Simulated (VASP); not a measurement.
Given:

```
CELL_PARAMETERS angstrom
      1.82314    -3.15777     0.00000
      1.82314     3.15777     0.00000
      0.00000     0.00000     5.49657
ATOMIC_POSITIONS crystal
  Mn 0.00000 0.00000 0.50000
  Mn 0.00000 0.00000 0.00000
  As 0.33333 0.66667 0.25000
  As 0.66667 0.33333 0.75000
```
Starting moments (μB, in the order of the record's atoms Mn Mn As As): 2.9 2.9 -0.1 -0.1.

Calculation: PBE GGA, VASP's PBE PAW potentials (set 64) (plane waves; VASP). Settings: 480 eV cut-off, 10×10×6 Γ-centred mesh, first-order Methfessel-Paxton smearing of 0.10 eV, potentials Mn_pv As.

Energy and stress use the plane-wave basis of the starting cell.

Q: The ions, cell shape and volume at an external pressure of 15.0 GPa are relaxed. Give the cell that the relaxation ends in.

A: 
```
CELL_PARAMETERS angstrom
      1.73959    -3.01305     0.00000
      1.73959     3.01305     0.00000
      0.00000     0.00000     5.26563
ATOMIC_POSITIONS crystal
  Mn 0.00000 0.00000 0.50000
  Mn 0.00000 0.00000 0.00000
  As 0.33333 0.66667 0.25000
  As 0.66667 0.33333 0.75000
```
Space group P6_3/mmc (194), at a tolerance of 0.03 Å. The cell ends with 4.15 μB, on the sites 2.13 2.13 -0.08 -0.08 μB.

Q: How do energy and volume change from the first to the last step?

A: The energy (σ→0) changes by +89.3 meV/atom and the volume by -12.8 %, in 8 ionic steps.

The compound is MnAs in the NiAs type structure. This run relaxes it under an external pressure of 15 GPa. Symmetry was kept, so distortions that lower it aren't found.
